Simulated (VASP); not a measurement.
Method: PBEsol GGA, VASP's PBE PAW potentials (set 64) (plane waves; VASP).

Input for VASP

**POSCAR**
```
MnB
5.48050
  1.0000000000   0.0000000000   0.0000000000
  0.0000000000   0.5397755679   0.0000000000
  0.0000000000   0.0000000000   0.7495593468
Mn B
4 4
Direct
  0.1749100000   0.2500000000   0.8772400000
  0.8250900000   0.7500000000   0.1227600000
  0.3250900000   0.7500000000   0.3772400000
  0.6749100000   0.2500000000   0.6227600000
  0.0338400000   0.2500000000   0.3837800000
  0.9661600000   0.7500000000   0.6162200000
  0.4661600000   0.7500000000   0.8837800000
  0.5338400000   0.2500000000   0.1162200000
```

### KPOINTS
```
K-points
0
gamma
 3 5 4
```

KPOINTS_OPT:
```
k-points along high-symmetry lines
5
Line-mode
Reciprocal
  0.000000   0.000000   0.000000 ! GAMMA
  0.500000   0.000000   0.000000 ! X

  0.500000   0.000000   0.000000 ! X
  0.500000   0.500000   0.000000 ! S

  0.500000   0.500000   0.000000 ! S
  0.000000   0.500000   0.000000 ! Y

  0.000000   0.500000   0.000000 ! Y
  0.000000   0.000000   0.000000 ! GAMMA

  0.000000   0.000000   0.000000 ! GAMMA
  0.000000   0.000000   0.500000 ! Z

  0.000000   0.000000   0.500000 ! Z
  0.500000   0.000000   0.500000 ! U

  0.500000   0.000000   0.500000 ! U
  0.500000   0.500000   0.500000 ! R

  0.500000   0.500000   0.500000 ! R
  0.000000   0.500000   0.500000 ! T

  0.000000   0.500000   0.500000 ! T
  0.000000   0.000000   0.500000 ! Z

  0.500000   0.000000   0.000000 ! X
  0.500000   0.000000   0.500000 ! U

  0.000000   0.500000   0.000000 ! Y
  0.000000   0.500000   0.500000 ! T

  0.500000   0.500000   0.000000 ! S
  0.500000   0.500000   0.500000 ! R
```

### INCAR
```
LWAVE = .FALSE.
ISMEAR = 0   ! Gaussian
LCHARG = .FALSE.
SIGMA = 0.272
PREC = Accurate
LREAL = .FALSE.   ! projection in real space or not
EDIFF = 1E-6   ! SCF stop (eV)
LMAXMIX = 4
SYSTEM = MnB
ISPIN = 2   ! spin-polarised
ALGO = Normal   ! blocked Davidson
NELM = 100   ! most electronic steps
LASPH = .TRUE.   ! aspherical one-centre terms
LORBIT = 11   ! lm-projected
ENCUT = 400
GGA = PS   ! PBEsol
ISIF = 2   ! forces and stress, cell fixed
```

POTCAR, in this order: Mn_pv B (PBE.64 set). Program: vasp_std. The INCAR's line for the spin-polarised start is left out here.

At this cut-off the stress carries a Pulay error, which pulls relaxed volumes low. The run has a spin-polarised start. Other spin orders were not tried in this run.

Q: Estimate the energy per atom (σ→0), cell moment, pressure, largest force, band gap (over mesh and band path).

A: 
| Item | Value |
|---|---|
| energy per atom (σ→0) | -8.907 eV/atom |
| cell moment | 7.23 μB |
| band gap (over mesh and band path) | none (metal, semimetal or under 0.01 eV) |
| pressure | -8.78 GPa |
| largest force | 0.00226 Ha/bohr |

OSZICAR:
```
...
DAV:  13    -0.713362280178E+02    0.78538E-05   -0.28608E-05  3770   0.320E-02    0.242E-02
DAV:  14    -0.713362256211E+02    0.23967E-05   -0.31945E-06  2966   0.129E-02    0.667E-03
DAV:  15    -0.713362251046E+02    0.51648E-06   -0.48351E-07  1890   0.595E-03
   1 F= -.71336225E+02 E0= -.71255637E+02  d E =-.161177E+00  mag=     7.2267
       N       E                     dE             ncg
       N       E                     dE             ncg
       N       E                     dE             ncg
       N       E                     dE             ncg
```

The structure comes from a computed database's MnB entry; how it stands against other phases isn't given here. The cell was not relaxed at this level. The k-mesh is coarse (spacing up to 0.42 per Å, 2π included), so the numbers may not be converged in it.
